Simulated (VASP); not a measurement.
These are PBE GGA, VASP's PBE PAW potentials (set 64) (plane waves; VASP) values and carry that method's errors.

The input files of a VASP run:

**POSCAR**
```
Pt16
42.0748710
  0.1333288415   0.0000000000   0.0000000000
  0.0666644328   0.1154661697   0.0000000000
  0.0000000000   0.0000000000   0.4999999968
Pt
16
Cart
  0.0000000000   0.0000000000   0.1682123179
  0.0666644207   0.0000000000   0.1682123179
  0.0333322164   0.0577330848   0.1682123179
  0.0999966371   0.0577330848   0.1682123179
  0.0333322790   0.0192444001   0.2230265935
  0.0999966998   0.0192444001   0.2230265935
  0.0666644954   0.0769774850   0.2230265935
  0.1333289161   0.0769774850   0.2230265935
  0.1333287788   0.0384886847   0.2769734033
  0.0666643581   0.0384886847   0.2769734033
  0.1666609952   0.0962217696   0.2769734033
  0.0999965745   0.0962217696   0.2769734033
  0.0000000000   0.0000000000   0.3317876789
  0.0666644207   0.0000000000   0.3317876789
  0.0333322164   0.0577330848   0.3317876789
  0.0999966371   0.0577330848   0.3317876789
```

### INCAR
```
SYSTEM  =  Pt16
PREC  =  Normal; ENCUT  =  400; LREAL  =  .False.
LASPH  =  .True.
EDIFF  =  1E-6; NELM  =  100; NELMIN  =  4
ALGO  =  Normal; LMAXMIX  =  6
ISMEAR  =  1; SIGMA  =  0.1
GGA  =  PE
LWAVE  =  .False.; LCHARG  =  .False.; LORBIT  =  11
LVHAR  =  .True.
DIPOL  =  0.5 0.5 0.5
LDIPOL  =  .True.; IDIPOL  =  3
```

File KPOINTS:
```
Automatic mesh
0
Gamma
5 5 1
0 0 0
```

POTCAR, in this order: Pt (PBE.64 set). Program: vasp_std. Read from the step before: WAVECAR.

What VASP printed:

File OSZICAR:
```
       N       E                     dE             d eps       ncg     rms          rms(c)
DAV:   1    -0.925042705231E+02   -0.92504E+02   -0.27427E-03  1072   0.313E-01    0.515E-01
DAV:   2    -0.925460736161E+02   -0.41803E-01   -0.71764E-02  1072   0.176E+00    0.233E+00
DAV:   3    -0.925019053559E+02    0.44168E-01   -0.42806E-02  1160   0.139E+00    0.140E-01
DAV:   4    -0.925020849358E+02   -0.17958E-03   -0.18558E-03  1104   0.140E-01    0.316E-02
DAV:   5    -0.925021103528E+02   -0.25417E-04   -0.36678E-05  1216   0.192E-02    0.361E-02
DAV:   6    -0.925021139108E+02   -0.35580E-05   -0.33919E-06   816   0.730E-03    0.198E-02
DAV:   7    -0.925021157690E+02   -0.18581E-05   -0.37838E-06   776   0.114E-02    0.241E-03
DAV:   8    -0.925021195598E+02   -0.37908E-05   -0.55793E-07   560   0.280E-03    0.231E-03
DAV:   9    -0.925021219309E+02   -0.23711E-05   -0.11520E-07   568   0.115E-03    0.924E-04
DAV:  10    -0.925021231102E+02   -0.11792E-05   -0.38213E-08   544   0.618E-04    0.647E-04
DAV:  11    -0.925021253061E+02   -0.21960E-05   -0.46312E-08   552   0.613E-04    0.340E-04
DAV:  12    -0.925021256624E+02   -0.35627E-06   -0.12390E-08   544   0.238E-04
   1 F= -.92502126E+02 E0= -.92479022E+02  d E =-.693096E-01
```

**OUTCAR**
```
------------------------ aborting loop because EDIFF is reached ----------------------------------------
  FORCE on cell =-STRESS in cart. coord.  units (eV):
  Direction    XX          YY          ZZ          XY          YZ          ZX
  --------------------------------------------------------------------------------------
  Total      -17.7963922    -17.7963940      0.5259103     -0.0000019      0.0000000      0.0000000
  in kB      -49.7307839    -49.7307890      1.4696199     -0.0000052      0.0000000      0.0000000
  external PRESSURE =     -32.6639843 kB  Pullay stress =       0.0000000 kB
  volume of cell :      573.35
      direct lattice vectors                 reciprocal lattice vectors
     5.609793805  0.000000000  0.000000000     0.178259671 -0.102918283  0.000000000
     2.804897409  4.858224195  0.000000000     0.000000000  0.205836528  0.000000000
     0.000000000  0.000000000 21.037435366     0.000000000  0.000000000  0.047534311
 POSITION                                       TOTAL-FORCE (eV/Angst)
 -----------------------------------------------------------------------------------
      0.00000      0.00000      7.07751         0.000000     -0.000000     -0.021408
      2.80490      0.00000      7.07751         0.000000     -0.000000     -0.021408
      1.40245      2.42911      7.07751         0.000000     -0.000000     -0.021408
      4.20735      2.42911      7.07751         0.000000     -0.000000     -0.021408
      1.40245      0.80971      9.38382        -0.000000      0.000000     -0.017492
      4.20735      0.80971      9.38382        -0.000000      0.000000     -0.017492
      2.80490      3.23882      9.38382        -0.000000      0.000000     -0.017492
      5.60980      3.23882      9.38382         0.000000     -0.000000     -0.017492
      5.60979      1.61941     11.65362        -0.000000     -0.000000      0.017492
      2.80489      1.61941     11.65362        -0.000000     -0.000000      0.017492
      7.01224      4.04852     11.65362        -0.000000      0.000000      0.017492
      4.20734      4.04852     11.65362         0.000000      0.000000      0.017492
      0.00000      0.00000     13.95992         0.000000     -0.000000      0.021408
      2.80490      0.00000     13.95992         0.000000     -0.000000      0.021408
      1.40245      2.42911     13.95992         0.000000     -0.000000      0.021408
      4.20735      2.42911     13.95992         0.000000     -0.000000      0.021408
 -----------------------------------------------------------------------------------
    total drift:                                0.000000      0.000000      0.000000
  FREE ENERGIE OF THE ION-ELECTRON SYSTEM (eV)
  ---------------------------------------------------
  free  energy   TOTEN  =       -92.5021256624 eV

  energy  without entropy=      -92.4328160455  energy(sigma->0) =      -92.47902246

 total charge

# of ion       s       p       d       tot
------------------------------------------
    1        0.621   0.436   7.993   9.050
    2        0.621   0.436   7.993   9.050
    3        0.621   0.436   7.993   9.050
    4        0.621   0.436   7.993   9.050
    5        0.611   0.560   8.019   9.191
    6        0.611   0.560   8.019   9.191
    7        0.611   0.560   8.019   9.191
    8        0.611   0.560   8.019   9.191
    9        0.611   0.560   8.019   9.191
   10        0.611   0.560   8.019   9.191
   11        0.611   0.560   8.019   9.191
   12        0.611   0.560   8.019   9.191
   13        0.621   0.436   7.993   9.050
   14        0.621   0.436   7.993   9.050
   15        0.621   0.436   7.993   9.050
   16        0.621   0.436   7.993   9.050
--------------------------------------------------
tot          9.858   7.971 128.094 145.924
```
(Selected blocks of OUTCAR.)

The cell is a thin slab with vacuum, built from Pt (fcc): (111) face.
